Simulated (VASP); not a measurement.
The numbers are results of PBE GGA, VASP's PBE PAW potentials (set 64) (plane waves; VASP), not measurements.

Input for VASP

**POSCAR**
```
NbC
1
    0.0000000000     2.2797000000     2.2797000000
    2.2797000000     0.0000000000     2.2797000000
    2.2797000000     2.2797000000     0.0000000000
Nb C
1 1
Direct
  0.0000000000   0.0000000000   0.0000000000
  0.5000000000   0.5000000000   0.5000000000
```

### INCAR
```
SYSTEM = NbC
PREC = Accurate; ENCUT = 520; LREAL = F
LASPH = T
EDIFF = 1E-6; NELM = 100; ALGO = Damped
LMAXMIX = 4
ISMEAR = 1; SIGMA = 0.1
GGA = PE
ISIF = 2
LWAVE = F; LCHARG = F
```

**KPOINTS**
```
Automatic mesh
0
gamma
  12 12 12
0 0 0
```

POTCAR, in this order: Nb_sv C (PBE.64 set). Program: vasp_std.

What VASP printed:

**OUTCAR**
```
 ion  position               nearest neighbor table
   1  0.000  0.000  0.000-   2 2.28   2 2.28   2 2.28   2 2.28   2 2.28   2 2.28
   2  0.500  0.500  0.500-   1 2.28   1 2.28   1 2.28   1 2.28   1 2.28   1 2.28
  LATTYP: Found a face centered cubic cell.
 ALAT       =     4.5594000000
 Subroutine PRICEL returns:
 Original cell was already a primitive cell.
 Subroutine GETGRP returns: Found 48 space group operations
The static configuration has the point symmetry O_h .
The dynamic configuration has the point symmetry O_h .
 Subroutine INISYM returns: Found 48 space group operations
 Subroutine IBZKPT returns following result:
 Found     72 irreducible k-points:

 Following reciprocal coordinates:
            Coordinates               Weight
  0.000000  0.000000  0.000000      1.000000
  0.083333  0.000000  0.000000      8.000000
  0.166667  0.000000  0.000000      8.000000
  0.250000  0.000000  0.000000      8.000000
  0.333333  0.000000  0.000000      8.000000
  0.416667  0.000000  0.000000      8.000000
  0.500000  0.000000  0.000000      4.000000
  0.083333  0.083333  0.000000      6.000000
  0.166667  0.083333  0.000000     24.000000
  0.250000  0.083333  0.000000     24.000000
  0.333333  0.083333  0.000000     24.000000
  0.416667  0.083333  0.000000     24.000000
  0.500000  0.083333  0.000000     24.000000
 -0.416667  0.083333  0.000000     24.000000
 -0.333333  0.083333  0.000000     24.000000
 -0.250000  0.083333  0.000000     24.000000
 -0.166667  0.083333  0.000000     24.000000
 -0.083333  0.083333  0.000000     12.000000
  0.166667  0.166667  0.000000      6.000000
  0.250000  0.166667  0.000000     24.000000
  0.333333  0.166667  0.000000     24.000000
  0.416667  0.166667  0.000000     24.000000
  0.500000  0.166667  0.000000     24.000000
 -0.416667  0.166667  0.000000     24.000000
...
```

**OSZICAR**
```
...
DMP:  12    -0.203283276675E+02   -0.51590E-01   -0.74968E-01   864   0.163E+00   0.645E-01
DMP:  13    -0.203826286660E+02   -0.54301E-01   -0.32824E-01   864   0.506E-01   0.824E-01
DMP:  14    -0.204075680644E+02   -0.24939E-01   -0.21952E-01   864   0.389E-01   0.418E-01
DMP:  15    -0.204269190444E+02   -0.19351E-01   -0.16180E-01   864   0.247E-01   0.412E-01
DMP:  16    -0.204412262743E+02   -0.14307E-01   -0.11192E-01   864   0.163E-01   0.306E-01
DMP:  17    -0.204514336294E+02   -0.10207E-01   -0.81612E-02   864   0.117E-01   0.228E-01
DMP:  18    -0.204589881187E+02   -0.75545E-02   -0.60203E-02   864   0.849E-02   0.172E-01
DMP:  19    -0.204645690577E+02   -0.55809E-02   -0.43904E-02   864   0.611E-02   0.127E-01
DMP:  20    -0.204686455009E+02   -0.40764E-02   -0.31974E-02   864   0.443E-02   0.933E-02
DMP:  21    -0.204716166607E+02   -0.29712E-02   -0.23221E-02   864   0.320E-02   0.681E-02
DMP:  22    -0.204737753028E+02   -0.21586E-02   -0.16753E-02   864   0.230E-02   0.495E-02
DMP:  23    -0.204753374430E+02   -0.15621E-02   -0.12184E-02   864   0.167E-02   0.360E-02
DMP:  24    -0.204764784238E+02   -0.11410E-02   -0.89935E-03   864   0.124E-02   0.265E-02
DMP:  25    -0.204773251868E+02   -0.84676E-03   -0.67754E-03   864   0.939E-03   0.198E-02
DMP:  26    -0.204779678283E+02   -0.64264E-03   -0.52493E-03   864   0.734E-03   0.151E-02
DMP:  27    -0.204784704946E+02   -0.50267E-03   -0.41975E-03   864   0.592E-03   0.120E-02
DMP:  28    -0.204788758522E+02   -0.40536E-03   -0.34779E-03   864   0.497E-03   0.975E-03
DMP:  29    -0.204792135429E+02   -0.33769E-03   -0.29812E-03   864   0.433E-03   0.817E-03
DMP:  30    -0.204795038488E+02   -0.29031E-03   -0.26191E-03   864   0.385E-03   0.705E-03
DMP:  31    -0.204797596464E+02   -0.25580E-03   -0.23377E-03   864   0.346E-03   0.623E-03
DMP:  32    -0.204799884720E+02   -0.22883E-03   -0.21131E-03   864   0.315E-03   0.559E-03
DMP:  33    -0.204801954833E+02   -0.20701E-03   -0.19327E-03   864   0.290E-03   0.506E-03
DMP:  34    -0.204803848032E+02   -0.18932E-03   -0.17856E-03   864   0.270E-03   0.463E-03
DMP:  35    -0.204805596786E+02   -0.17488E-03   -0.16547E-03   864   0.250E-03   0.427E-03
DMP:  36    -0.204807216929E+02   -0.16201E-03   -0.15305E-03   864   0.231E-03   0.396E-03
DMP:  37    -0.204808715356E+02   -0.14984E-03   -0.14126E-03   864   0.213E-03   0.366E-03
DMP:  38    -0.204810098699E+02   -0.13833E-03   -0.13035E-03   864   0.197E-03   0.338E-03
DMP:  39    -0.204811376403E+02   -0.12777E-03   -0.12070E-03   864   0.182E-03   0.312E-03
DMP:  40    -0.204812561274E+02   -0.11849E-03   -0.11174E-03   864   0.169E-03   0.290E-03
DMP:  41    -0.204813661002E+02   -0.10997E-03   -0.10409E-03   864   0.157E-03   0.270E-03
DMP:  42    -0.204814688399E+02   -0.10274E-03   -0.97896E-04   864   0.148E-03   0.253E-03
DMP:  43    -0.204815657025E+02   -0.96863E-04   -0.93003E-04   864   0.141E-03   0.239E-03
DMP:  44    -0.204816578851E+02   -0.92183E-04   -0.88937E-04   864   0.135E-03   0.228E-03
DMP:  45    -0.204817461499E+02   -0.88265E-04   -0.85422E-04   864   0.130E-03   0.219E-03
DMP:  46    -0.204818310101E+02   -0.84860E-04   -0.83153E-04   864   0.128E-03   0.210E-03
DMP:  47    -0.204819136439E+02   -0.82634E-04   -0.80316E-04   864   0.123E-03   0.205E-03
DMP:  48    -0.204819934667E+02   -0.79823E-04   -0.77480E-04   864   0.118E-03   0.198E-03
DMP:  49    -0.204820704958E+02   -0.77029E-04   -0.74797E-04   864   0.114E-03   0.191E-03
DMP:  50    -0.204821448787E+02   -0.74383E-04   -0.72302E-04   864   0.110E-03   0.185E-03
DMP:  51    -0.204822168002E+02   -0.71922E-04   -0.69938E-04   864   0.107E-03   0.178E-03
DMP:  52    -0.204822863823E+02   -0.69582E-04   -0.67771E-04   864   0.103E-03   0.173E-03
DMP:  53    -0.204823538171E+02   -0.67435E-04   -0.65672E-04   864   0.100E-03   0.167E-03
DMP:  54    -0.204824191700E+02   -0.65353E-04   -0.63807E-04   864   0.976E-04   0.162E-03
DMP:  55    -0.204824826745E+02   -0.63505E-04   -0.62001E-04   864   0.948E-04   0.158E-03
DMP:  56    -0.204825443836E+02   -0.61709E-04   -0.60411E-04   864   0.925E-04   0.153E-03
DMP:  57    -0.204826045139E+02   -0.60130E-04   -0.58782E-04   864   0.899E-04   0.149E-03
DMP:  58    -0.204826630239E+02   -0.58510E-04   -0.57282E-04   864   0.877E-04   0.145E-03
DMP:  59    -0.204827200457E+02   -0.57022E-04   -0.55751E-04   864   0.853E-04   0.142E-03
DMP:  60    -0.204827755445E+02   -0.55499E-04   -0.54378E-04   864   0.833E-04   0.138E-03
DMP:  61    -0.204828296773E+02   -0.54133E-04   -0.52961E-04   864   0.811E-04   0.134E-03
DMP:  62    -0.204828824017E+02   -0.52724E-04   -0.51683E-04   864   0.792E-04   0.131E-03
DMP:  63    -0.204829338545E+02   -0.51453E-04   -0.50279E-04   864   0.769E-04   0.128E-03
DMP:  64    -0.204829839123E+02   -0.50058E-04   -0.48996E-04   864   0.750E-04   0.124E-03
DMP:  65    -0.204830326940E+02   -0.48782E-04   -0.47653E-04   864   0.729E-04   0.121E-03
DMP:  66    -0.204830801398E+02   -0.47446E-04   -0.46885E-04   864   0.722E-04   0.118E-03
DMP:  67    -0.204831268186E+02   -0.46679E-04   -0.45994E-04   864   0.707E-04   0.116E-03
DMP:  68    -0.204831726110E+02   -0.45792E-04   -0.45203E-04   864   0.696E-04   0.114E-03
DMP:  69    -0.204832176113E+02   -0.45000E-04   -0.44360E-04   864   0.682E-04   0.112E-03
DMP:  70    -0.204832617727E+02   -0.44161E-04   -0.43644E-04   864   0.672E-04   0.110E-03
DMP:  71    -0.204833052158E+02   -0.43443E-04   -0.42907E-04   864   0.661E-04   0.108E-03
DMP:  72    -0.204833479212E+02   -0.42705E-04   -0.42301E-04   864   0.653E-04   0.106E-03
DMP:  73    -0.204833900171E+02   -0.42096E-04   -0.41654E-04   864   0.642E-04   0.104E-03
DMP:  74    -0.204834314607E+02   -0.41444E-04   -0.41115E-04   864   0.635E-04   0.103E-03
DMP:  75    -0.204834723627E+02   -0.40902E-04   -0.40508E-04   864   0.625E-04   0.101E-03
DMP:  76    -0.204835126508E+02   -0.40288E-04   -0.39999E-04   864   0.618E-04   0.999E-04
DMP:  77    -0.204835524224E+02   -0.39772E-04   -0.39427E-04   864   0.609E-04   0.986E-04
DMP:  78    -0.204835916130E+02   -0.39191E-04   -0.38868E-04   864   0.601E-04   0.972E-04
DMP:  79    -0.204836302338E+02   -0.38621E-04   -0.38165E-04   864   0.589E-04   0.957E-04
DMP:  80    -0.204836681436E+02   -0.37910E-04   -0.37499E-04   864   0.579E-04   0.939E-04
DMP:  81    -0.204837053767E+02   -0.37233E-04   -0.36756E-04   864   0.567E-04   0.922E-04
DMP:  82    -0.204837418546E+02   -0.36478E-04   -0.36053E-04   864   0.556E-04   0.903E-04
DMP:  83    -0.204837776207E+02   -0.35766E-04   -0.35258E-04   864   0.543E-04   0.885E-04
DMP:  84    -0.204838125792E+02   -0.34958E-04   -0.34525E-04   864   0.533E-04   0.864E-04
DMP:  85    -0.204838467960E+02   -0.34217E-04   -0.33668E-04   864   0.519E-04   0.846E-04
DMP:  86    -0.204838801456E+02   -0.33350E-04   -0.32811E-04   864   0.506E-04   0.824E-04
DMP:  87    -0.204839126324E+02   -0.32487E-04   -0.31828E-04   864   0.489E-04   0.802E-04
DMP:  88    -0.204839441318E+02   -0.31499E-04   -0.30870E-04   864   0.475E-04   0.777E-04
DMP:  89    -0.204839746740E+02   -0.30542E-04   -0.29795E-04   864   0.457E-04   0.753E-04
DMP:  90    -0.204840041422E+02   -0.29468E-04   -0.28749E-04   864   0.441E-04   0.727E-04
DMP:  91    -0.204840325722E+02   -0.28430E-04   -0.27623E-04   864   0.423E-04   0.701E-04
DMP:  92    -0.204840598884E+02   -0.27316E-04   -0.26580E-04   864   0.407E-04   0.673E-04
DMP:  93    -0.204840861766E+02   -0.26288E-04   -0.25487E-04   864   0.390E-04   0.648E-04
DMP:  94    -0.204841113891E+02   -0.25212E-04   -0.24494E-04   864   0.375E-04   0.622E-04
DMP:  95    -0.204841356312E+02   -0.24242E-04   -0.23478E-04   864   0.359E-04   0.598E-04
DMP:  96    -0.204841588826E+02   -0.23251E-04   -0.22552E-04   864   0.345E-04   0.574E-04
DMP:  97    -0.204841812435E+02   -0.22361E-04   -0.21632E-04   864   0.330E-04   0.553E-04
DMP:  98    -0.204842027154E+02   -0.21472E-04   -0.20931E-04   864   0.320E-04   0.531E-04
DMP:  99    -0.204842235142E+02   -0.20799E-04   -0.20253E-04   864   0.310E-04   0.515E-04
DMP: 100    -0.204842436526E+02   -0.20138E-04   -0.19741E-04   864   0.303E-04   0.499E-04
   1 F= -.20484244E+02 E0= -.20483785E+02  d E =-.137554E-02
```

OUTCAR:
```
------------------------ aborting loop EDIFF was not reached (unconverged)  ----------------------------
  FORCE on cell =-STRESS in cart. coord.  units (eV):
  Direction    XX          YY          ZZ          XY          YZ          ZX
  --------------------------------------------------------------------------------------
  Total       -2.0278035     -2.0278035     -2.0278035      0.0000000     -0.0000000      0.0000000
  in kB     -137.1113374   -137.1113374   -137.1113374      0.0000000     -0.0000000      0.0000000
  external PRESSURE =    -137.1113374 kB  Pullay stress =       0.0000000 kB
  volume of cell :       23.70
      direct lattice vectors                 reciprocal lattice vectors
     0.000000000  2.279700000  2.279700000    -0.219327104  0.219327104  0.219327104
     2.279700000  0.000000000  2.279700000     0.219327104 -0.219327104  0.219327104
     2.279700000  2.279700000  0.000000000     0.219327104  0.219327104 -0.219327104
  FREE ENERGIE OF THE ION-ELECTRON SYSTEM (eV)
  ---------------------------------------------------
  free  energy   TOTEN  =       -20.4842436526 eV

  energy  without entropy=      -20.4828681151  energy(sigma->0) =      -20.48378514
```
(Selected blocks of OUTCAR.)

### stdout
```
...
DMP:  82    -0.204837418546E+02   -0.36478E-04   -0.36053E-04   864   0.556E-04   0.903E-04
DMP:  83    -0.204837776207E+02   -0.35766E-04   -0.35258E-04   864   0.543E-04   0.885E-04
DMP:  84    -0.204838125792E+02   -0.34958E-04   -0.34525E-04   864   0.533E-04   0.864E-04
DMP:  85    -0.204838467960E+02   -0.34217E-04   -0.33668E-04   864   0.519E-04   0.846E-04
DMP:  86    -0.204838801456E+02   -0.33350E-04   -0.32811E-04   864   0.506E-04   0.824E-04
DMP:  87    -0.204839126324E+02   -0.32487E-04   -0.31828E-04   864   0.489E-04   0.802E-04
DMP:  88    -0.204839441318E+02   -0.31499E-04   -0.30870E-04   864   0.475E-04   0.777E-04
DMP:  89    -0.204839746740E+02   -0.30542E-04   -0.29795E-04   864   0.457E-04   0.753E-04
DMP:  90    -0.204840041422E+02   -0.29468E-04   -0.28749E-04   864   0.441E-04   0.727E-04
DMP:  91    -0.204840325722E+02   -0.28430E-04   -0.27623E-04   864   0.423E-04   0.701E-04
DMP:  92    -0.204840598884E+02   -0.27316E-04   -0.26580E-04   864   0.407E-04   0.673E-04
DMP:  93    -0.204840861766E+02   -0.26288E-04   -0.25487E-04   864   0.390E-04   0.648E-04
DMP:  94    -0.204841113891E+02   -0.25212E-04   -0.24494E-04   864   0.375E-04   0.622E-04
DMP:  95    -0.204841356312E+02   -0.24242E-04   -0.23478E-04   864   0.359E-04   0.598E-04
DMP:  96    -0.204841588826E+02   -0.23251E-04   -0.22552E-04   864   0.345E-04   0.574E-04
DMP:  97    -0.204841812435E+02   -0.22361E-04   -0.21632E-04   864   0.330E-04   0.553E-04
DMP:  98    -0.204842027154E+02   -0.21472E-04   -0.20931E-04   864   0.320E-04   0.531E-04
DMP:  99    -0.204842235142E+02   -0.20799E-04   -0.20253E-04   864   0.310E-04   0.515E-04
DMP: 100    -0.204842436526E+02   -0.20138E-04   -0.19741E-04   864   0.303E-04   0.499E-04
 final diagonalization occupied

 -----------------------------------------------------------------------------
|                                                                             |
|           W    W    AA    RRRRR   N    N  II  N    N   GGGG   !!!           |
|           W    W   A  A   R    R  NN   N  II  NN   N  G    G  !!!           |
|           W    W  A    A  R    R  N N  N  II  N N  N  G       !!!           |
|           W WW W  AAAAAA  RRRRR   N  N N  II  N  N N  G  GGG   !            |
|           WW  WW  A    A  R   R   N   NN  II  N   NN  G    G                |
|           W    W  A    A  R    R  N    N  II  N    N   GGGG   !!!           |
|                                                                             |
|     The electronic self-consistency was not achieved in the given           |
|     number of steps (NELM). The forces and other quantities evaluated       |
|     might not be reliable so examine the results carefully. If you find     |
|     spurious results, we suggest increasing NELM, if you were close to      |
|     convergence or switching to a different ALGO or adjusting the           |
|     density mixing parameters otherwise.                                    |
|                                                                             |
 -----------------------------------------------------------------------------

   1 F= -.20484244E+02 E0= -.20483785E+02  d E =-.137554E-02
```

Convergence was not reached.

The compound is NbC in the rock salt structure. The cell was not relaxed at this level. The run is one of a series of settings (ALGO = Damped against the base run), some of them coarse on purpose. The run is not spin-polarised, which suits NbC, a non-magnetic metal.
